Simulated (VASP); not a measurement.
# Driving VASP from ASE on YTe, part 2 of 4

Do ASE scripts that read YTe from different structure formats give one answer, and do several routes find one equilibrium volume? All runs use LDA. Left out of this account: 1 further run (self-consistent run: a reference on another mesh). The start is a cell from a database of measured crystal structures.

VASP 6.6.1; LDA; plane waves and PAW (Y_sv, Te).

So far. Step 2 (A single point (LDA, through ASE)): The pressure is -2.75 GPa and the largest force 0.000 eV/Å, so the cell is not at a minimum at these settings.

## (3) Self-consistent run (LDA, through ASE)

System of this step: YTe. The structure is cubic, space group Fm-3m (No. 225). Conventional cell: a = 6.114 Å, b = 6.114 Å, c = 6.114 Å, α = 90.00°, β = 90.00°, γ = 90.00°. Nearest to Y lie 6 Te at 3.06 Å. Te has 6 Y at 3.06 Å nearest. Farther neighbours and most contacts between anions are not listed.

The single point through ASE, with the structure read from a CIF with its space group. The file expands to the conventional cell of 8 atoms, on a 4×4×4 mesh.

The input, run.py:

```python
import numpy as np
from ase.calculators.vasp import Vasp
from ase.io import read
from ase.dft.bandgap import bandgap

atoms = read('YTe.cif')

calc = Vasp(
    xc='lda',
    pp='LDA',
    prec='Accurate',
    encut=400,
    ediff=1e-06,
    nelm=100,
    ismear=-1,
    sigma=0.05,
    lreal=False,
    algo='Normal',
    nbands=42,
    lasph=True,
    lorbit=11,
    lwave=False,
    lcharg=False,
    kpar=2,
    isif=2,
    pp_version='64',
    setups={'Y': '_sv', 'Te': ''},
    kpts=(4, 4, 4),
    gamma=True,
    txt='vasp.out',
)
atoms.calc = calc

print("energy (eV):", round(atoms.get_potential_energy(), 6))
print("Fermi level (eV):", round(calc.get_fermi_level(), 4))
print("forces (eV/A):")
print(np.round(atoms.get_forces(), 4))
print("stress (GPa, Voigt, tension positive):", np.round(atoms.get_stress() * 160.21766, 3))
gap, p1, p2 = bandgap(calc, direct=False)
print("gap on the mesh (eV):", round(gap, 4))
```

The input, YTe.cif:

```cif
data_YTe
_cell_length_a 6.11400000
_cell_length_b 6.11400000
_cell_length_c 6.11400000
_cell_angle_alpha 90.00000000
_cell_angle_beta 90.00000000
_cell_angle_gamma 90.00000000
_space_group_name_H-M_alt 'Fm-3m'
_space_group_name_Hall '-F 4 2 3'
_space_group_IT_number 225
loop_
_space_group_symop_operation_xyz
'x,y,z'
'-x,-y,-z'
'-y,x,z'
'y,-x,-z'
'-x,-y,z'
'x,y,-z'
'y,-x,z'
'-y,x,-z'
'x,-y,-z'
'-x,y,z'
'-y,-x,-z'
'y,x,z'
'-x,y,-z'
'x,-y,z'
'y,x,-z'
'-y,-x,z'
'z,x,y'
'-z,-x,-y'
'z,-y,x'
'-z,y,-x'
'z,-x,-y'
'-z,x,y'
'z,y,-x'
'-z,-y,x'
'-z,x,-y'
'z,-x,y'
'-z,-y,-x'
'z,y,x'
'-z,-x,y'
'z,x,-y'
'-z,y,x'
'z,-y,-x'
'y,z,x'
'-y,-z,-x'
'x,z,-y'
'-x,-z,y'
'-y,z,-x'
'y,-z,x'
'-x,z,y'
'x,-z,-y'
'-y,-z,x'
'y,z,-x'
'-x,-z,-y'
'x,z,y'
'y,-z,-x'
'-y,z,x'
'x,-z,y'
'-x,z,-y'
'x,y+1/2,z+1/2'
'-x,-y+1/2,-z+1/2'
'-y,x+1/2,z+1/2'
'y,-x+1/2,-z+1/2'
'-x,-y+1/2,z+1/2'
'x,y+1/2,-z+1/2'
'y,-x+1/2,z+1/2'
'-y,x+1/2,-z+1/2'
'x,-y+1/2,-z+1/2'
'-x,y+1/2,z+1/2'
'-y,-x+1/2,-z+1/2'
'y,x+1/2,z+1/2'
'-x,y+1/2,-z+1/2'
'x,-y+1/2,z+1/2'
'y,x+1/2,-z+1/2'
'-y,-x+1/2,z+1/2'
'z,x+1/2,y+1/2'
'-z,-x+1/2,-y+1/2'
'z,-y+1/2,x+1/2'
'-z,y+1/2,-x+1/2'
'z,-x+1/2,-y+1/2'
'-z,x+1/2,y+1/2'
'z,y+1/2,-x+1/2'
'-z,-y+1/2,x+1/2'
'-z,x+1/2,-y+1/2'
'z,-x+1/2,y+1/2'
'-z,-y+1/2,-x+1/2'
'z,y+1/2,x+1/2'
'-z,-x+1/2,y+1/2'
'z,x+1/2,-y+1/2'
'-z,y+1/2,x+1/2'
'z,-y+1/2,-x+1/2'
'y,z+1/2,x+1/2'
'-y,-z+1/2,-x+1/2'
'x,z+1/2,-y+1/2'
'-x,-z+1/2,y+1/2'
'-y,z+1/2,-x+1/2'
'y,-z+1/2,x+1/2'
'-x,z+1/2,y+1/2'
'x,-z+1/2,-y+1/2'
'-y,-z+1/2,x+1/2'
'y,z+1/2,-x+1/2'
'-x,-z+1/2,-y+1/2'
'x,z+1/2,y+1/2'
'y,-z+1/2,-x+1/2'
'-y,z+1/2,x+1/2'
'x,-z+1/2,y+1/2'
'-x,z+1/2,-y+1/2'
'x+1/2,y,z+1/2'
'-x+1/2,-y,-z+1/2'
'-y+1/2,x,z+1/2'
'y+1/2,-x,-z+1/2'
'-x+1/2,-y,z+1/2'
'x+1/2,y,-z+1/2'
'y+1/2,-x,z+1/2'
'-y+1/2,x,-z+1/2'
'x+1/2,-y,-z+1/2'
'-x+1/2,y,z+1/2'
'-y+1/2,-x,-z+1/2'
'y+1/2,x,z+1/2'
'-x+1/2,y,-z+1/2'
'x+1/2,-y,z+1/2'
'y+1/2,x,-z+1/2'
'-y+1/2,-x,z+1/2'
'z+1/2,x,y+1/2'
'-z+1/2,-x,-y+1/2'
'z+1/2,-y,x+1/2'
'-z+1/2,y,-x+1/2'
'z+1/2,-x,-y+1/2'
'-z+1/2,x,y+1/2'
'z+1/2,y,-x+1/2'
'-z+1/2,-y,x+1/2'
'-z+1/2,x,-y+1/2'
'z+1/2,-x,y+1/2'
'-z+1/2,-y,-x+1/2'
'z+1/2,y,x+1/2'
'-z+1/2,-x,y+1/2'
'z+1/2,x,-y+1/2'
'-z+1/2,y,x+1/2'
'z+1/2,-y,-x+1/2'
'y+1/2,z,x+1/2'
'-y+1/2,-z,-x+1/2'
'x+1/2,z,-y+1/2'
'-x+1/2,-z,y+1/2'
'-y+1/2,z,-x+1/2'
'y+1/2,-z,x+1/2'
'-x+1/2,z,y+1/2'
'x+1/2,-z,-y+1/2'
'-y+1/2,-z,x+1/2'
'y+1/2,z,-x+1/2'
'-x+1/2,-z,-y+1/2'
'x+1/2,z,y+1/2'
'y+1/2,-z,-x+1/2'
'-y+1/2,z,x+1/2'
'x+1/2,-z,y+1/2'
'-x+1/2,z,-y+1/2'
'x+1/2,y+1/2,z'
'-x+1/2,-y+1/2,-z'
'-y+1/2,x+1/2,z'
'y+1/2,-x+1/2,-z'
'-x+1/2,-y+1/2,z'
'x+1/2,y+1/2,-z'
'y+1/2,-x+1/2,z'
'-y+1/2,x+1/2,-z'
'x+1/2,-y+1/2,-z'
'-x+1/2,y+1/2,z'
'-y+1/2,-x+1/2,-z'
'y+1/2,x+1/2,z'
'-x+1/2,y+1/2,-z'
'x+1/2,-y+1/2,z'
'y+1/2,x+1/2,-z'
'-y+1/2,-x+1/2,z'
'z+1/2,x+1/2,y'
'-z+1/2,-x+1/2,-y'
'z+1/2,-y+1/2,x'
'-z+1/2,y+1/2,-x'
'z+1/2,-x+1/2,-y'
'-z+1/2,x+1/2,y'
'z+1/2,y+1/2,-x'
'-z+1/2,-y+1/2,x'
'-z+1/2,x+1/2,-y'
'z+1/2,-x+1/2,y'
'-z+1/2,-y+1/2,-x'
'z+1/2,y+1/2,x'
'-z+1/2,-x+1/2,y'
'z+1/2,x+1/2,-y'
'-z+1/2,y+1/2,x'
'z+1/2,-y+1/2,-x'
'y+1/2,z+1/2,x'
'-y+1/2,-z+1/2,-x'
'x+1/2,z+1/2,-y'
'-x+1/2,-z+1/2,y'
'-y+1/2,z+1/2,-x'
'y+1/2,-z+1/2,x'
'-x+1/2,z+1/2,y'
'x+1/2,-z+1/2,-y'
'-y+1/2,-z+1/2,x'
'y+1/2,z+1/2,-x'
'-x+1/2,-z+1/2,-y'
'x+1/2,z+1/2,y'
'y+1/2,-z+1/2,-x'
'-y+1/2,z+1/2,x'
'x+1/2,-z+1/2,y'
'-x+1/2,z+1/2,-y'
loop_
_atom_site_label
_atom_site_type_symbol
_atom_site_symmetry_multiplicity
_atom_site_Wyckoff_symbol
_atom_site_fract_x
_atom_site_fract_y
_atom_site_fract_z
_atom_site_occupancy
Y1 Y 4 a 0.0000000000 0.0000000000 0.0000000000 1
Te1 Te 4 b 0.5000000000 0.0000000000 0.0000000000 1
```

PAW data sets: Y_sv and Te (LDA family, release 64).

Started as:

```sh
> export ASE_VASP_COMMAND="mpirun -np 2 vasp_std"
> python run.py
```

Log:

```text
energy (eV): -54.335561
Fermi level (eV): 6.6957
forces (eV/A):
[[-0. -0.  0.]
 [ 0.  0. -0.]
 [ 0.  0.  0.]
 [ 0.  0.  0.]
 [-0. -0. -0.]
 [-0. -0. -0.]
 [ 0. -0. -0.]
 [ 0. -0.  0.]]
stress (GPa, Voigt, tension positive): [ 2.81  2.81  2.81 -0.   -0.   -0.  ]
gap on the mesh (eV): 0.0
```

Elapsed: 37 s, on 2 MPI ranks of AMD EPYC 7R43, shared host; peak memory 0.38 GiB.

The INCAR that ASE wrote:

```
ENCUT = 400.000000
SIGMA = 0.050000
EDIFF = 1.00e-06
ALGO = Normal
PREC = Accurate
ISIF = 2
ISMEAR = -1
KPAR = 2
LORBIT = 11
NBANDS = 42
NELM = 100
LASPH = .TRUE.
LCHARG = .FALSE.
LWAVE = .FALSE.
LREAL = .FALSE.
```

The KPOINTS that ASE wrote:

```
KPOINTS created by Atomic Simulation Environment
0
Gamma
4 4 4
0 0 0
```

VASP's own log, vasp.out:

```text
[banner, memory and clock lines left out]
running    2 mpi-ranks, on    1 nodes
 distrk:  each k-point on    1 cores,    2 groups
 distr:  one band on    1 cores,    1 groups

 POSCAR found type information on POSCAR Y Te
 POSCAR found :  2 types and       8 ions
 LDA part: xc-table for (Slater(with rela. corr.)+CA(PZ))
 , standard interpolation
 POSCAR, INCAR and KPOINTS ok, starting setup
 FFT: planning ... GRIDC
 FFT: planning ... GRID_SOFT
 FFT: planning ... GRID
 WAVECAR not read
 entering main loop
       N       E                     dE             d eps       ncg     rms          rms(c)
DAV:   1     0.349163841827E+03    0.34916E+03   -0.27140E+04   840   0.122E+03
DAV:   2    -0.241928861014E+02   -0.37336E+03   -0.36451E+03  1044   0.300E+02
DAV:   3    -0.540618988538E+02   -0.29869E+02   -0.29596E+02  1216   0.614E+01
DAV:   4    -0.564489735822E+02   -0.23871E+01   -0.23794E+01  1360   0.158E+01
DAV:   5    -0.564950353183E+02   -0.46062E-01   -0.46039E-01  1158   0.238E+00    0.456E+01
DAV:   6    -0.546155271264E+02    0.18795E+01   -0.42377E+00   966   0.662E+00    0.314E+01
DAV:   7    -0.545131457846E+02    0.10238E+00   -0.46701E+00  1134   0.656E+00    0.511E+00
DAV:   8    -0.543607576990E+02    0.15239E+00   -0.17880E+00   916   0.440E+00    0.168E+00
DAV:   9    -0.543505514432E+02    0.10206E-01   -0.13176E-01  1096   0.133E+00    0.352E-01
DAV:  10    -0.543513081202E+02   -0.75668E-03   -0.61629E-03  1130   0.275E-01    0.559E-01
DAV:  11    -0.543509310325E+02    0.37709E-03   -0.28542E-03  1144   0.194E-01    0.109E-01
DAV:  12    -0.543509400810E+02   -0.90485E-05   -0.13991E-04  1158   0.466E-02    0.579E-02
DAV:  13    -0.543509375058E+02    0.25752E-05   -0.16025E-05  1064   0.174E-02    0.221E-02
DAV:  14    -0.543509377382E+02   -0.23239E-06   -0.13192E-06   710   0.582E-03
   1 F= -.54350938E+02 E0= -.54335561E+02  d E =-.307538E-01
```

Parts of OUTCAR (step 3):

```text
  LATTYP: Found a simple cubic cell.
 ALAT       =     6.1140000000

The static configuration has the point symmetry O_h .

 Found     10 irreducible k-points:

   k-points           NKPTS =     10   k-points in BZ     NKDIM =     10   number of bands    NBANDS=     42

   dimension x,y,z NGX =    40 NGY =   40 NGZ =   40
   dimension x,y,z NGXF=    80 NGYF=   80 NGZF=   80

   ENCUT  =  400.0 eV  29.40 Ry    5.42 a.u.   9.97  9.97  9.97*2*pi/ulx,y,z

   NELECT =      68.0000    total number of electrons

 E-fermi :   6.6957

 k-point     1 :       0.0000    0.0000    0.0000
  band No.  band energies     occupation
    ...
     34       4.8781      2.00000
     35       4.8781      2.00000
     36       6.4914      1.96699
     37       6.4914      1.96699
     38       6.4914      1.96699
     39       7.0879      0.00079
     40       7.0879      0.00079
     41       7.9879      0.00000
     42       7.9897      0.00000

 k-point     2 :       0.2500    0.0000    0.0000
  band No.  band energies     occupation
    ...
     32       4.1933      2.00000
     33       5.0518      2.00000
     34       5.8929      2.00000
     35       5.8929      2.00000
     36       6.1582      1.99996
     37       7.1998      0.00008
     38       7.2521      0.00003
     39       7.2521      0.00003
     40       7.7321      0.00000
     41       7.8307      0.00000
    ...

  Total       -4.0080655     -4.0080655     -4.0080655      0.0000000      0.0000000      0.0000000
  in kB      -28.0975913    -28.0975913    -28.0975913      0.0000000      0.0000000      0.0000000
  external PRESSURE =     -28.0975913 kB  Pullay stress =       0.0000000 kB

  energy-cutoff  :      400.00
  volume of cell :      228.55
      direct lattice vectors                 reciprocal lattice vectors
     6.114000000  0.000000000  0.000000000     0.163559045  0.000000000  0.000000000
     0.000000000  6.114000000  0.000000000     0.000000000  0.163559045  0.000000000
     0.000000000  0.000000000  6.114000000     0.000000000  0.000000000  0.163559045

 POSITION                                       TOTAL-FORCE (eV/Angst)
 -----------------------------------------------------------------------------------
      0.00000      0.00000      0.00000        -0.000000     -0.000000      0.000000
      0.00000      3.05700      3.05700         0.000000      0.000000     -0.000000
      3.05700      0.00000      3.05700         0.000000      0.000000      0.000000
      3.05700      3.05700      0.00000         0.000000      0.000000      0.000000
      3.05700      0.00000      0.00000        -0.000000     -0.000000     -0.000000
      0.00000      3.05700      0.00000        -0.000000     -0.000000     -0.000000
      0.00000      0.00000      3.05700         0.000000     -0.000000     -0.000000
      3.05700      3.05700      3.05700         0.000000     -0.000000      0.000000
 -----------------------------------------------------------------------------------
    total drift:                                0.000000      0.000000     -0.000000

  FREE ENERGIE OF THE ION-ELECTRON SYSTEM (eV)
  ---------------------------------------------------
  free  energy   TOTEN  =       -54.3509377382 eV

  energy  without entropy=      -54.3201839147  energy(sigma->0) =      -54.33556083

 total charge
# of ion       s       p       d       f       tot
--------------------------------------------------
    1        2.153   6.260   1.069   0.036   9.519
    2        2.153   6.260   1.069   0.036   9.519
    3        2.153   6.260   1.069   0.036   9.519
    4        2.153   6.260   1.069   0.036   9.519
    5        1.338   2.152   0.047   0.000   3.537
    6        1.338   2.152   0.047   0.000   3.537
    7        1.338   2.152   0.047   0.000   3.537
    8        1.338   2.152   0.047   0.000   3.537
--------------------------------------------------
tot         13.965  33.649   4.464   0.145  52.222

[... 1 part as in an earlier step ...]

[... 7 further parts left out ...]
```

The k-mesh is coarse for a metal. At this level the cell is under a tension of 2.8 GPa, so at these settings it is away from equilibrium.

This step gave:

```
electronic steps        : 14
electrons               : 68
bands                   : 42
irreducible k points    : 10
free energy (TOTEN)     : -54.3509 eV
energy at zero smearing : -54.3356 eV
Fermi energy            : 6.696 eV
pressure                : -2.810 GPa
```

The energy lies -10.42 meV an atom from the first script, since this cell and mesh sample the zone at other points.

(Part 2 of 4 ends here.)

[Lines on the potential files, build, host, timing and source positions are cut from VASP's logs without a mark.]

[Logs are printed without paths, hosts, clocks, repeated set-up lines and the standing remarks that a program may print on its own settings, such as how far it seeks lower states.]

[Hosts, paths, dates, database ids (printed as entryN), source tags and the programs' standing remarks are cut or masked in the printed files.]

[A measured line is paired with the nearest computed mode of its activity, which favours agreement.]

[In band tables of VASP the shares of atoms and orbitals are scaled to a sum of 1 inside the atoms' spheres.]
